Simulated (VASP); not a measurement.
```
CELL_PARAMETERS angstrom
      0.00000     2.36220     2.36220
      2.36220     0.00000     2.36220
      2.36220     2.36220     0.00000
ATOMIC_POSITIONS crystal
  Cd 0.00000 0.00000 0.00000
  O  0.50000 0.50000 0.50000
```

Method: r2SCAN meta-GGA, VASP's PBE PAW potentials (set 64) (plane waves; VASP). Settings: 520 eV cut-off, 11×11×11 Γ-centred mesh, tetrahedra with Blöchl corrections, potentials Cd O.

**Question.** Give the energies of bands 2 to 10 at the high-symmetry points, in eV from the valence-band maximum.

**Answer.** 
| band | Γ | X | U | L | W |
|---|---|---|---|---|---|
| 2 | -6.85 | -7.27 | -7.24 | -7.70 | -7.02 |
| 3 | -6.85 | -6.29 | -6.82 | -7.42 | -6.95 |
| 4 | -6.85 | -6.20 | -6.66 | -7.42 | -6.95 |
| 5 | -6.54 | -6.20 | -6.28 | -6.32 | -6.20 |
| 6 | -6.54 | -5.89 | -6.17 | -6.32 | -5.99 |
| 7 | -1.29 | -4.22 | -3.35 | -3.79 | -2.94 |
| 8 | -1.29 | -2.25 | -2.81 | 0.00 | -2.94 |
| 9 | -1.29 | -2.25 | -1.23 | 0.00 | -1.79 |
| 10 | 0.04 | 4.50 | 6.04 | 5.06 | 6.59 |

The gap is indirect, 0.04 eV, from the valence maximum at L to the conduction minimum at Γ.

The compound is CdO in the rock salt structure. It was relaxed first.
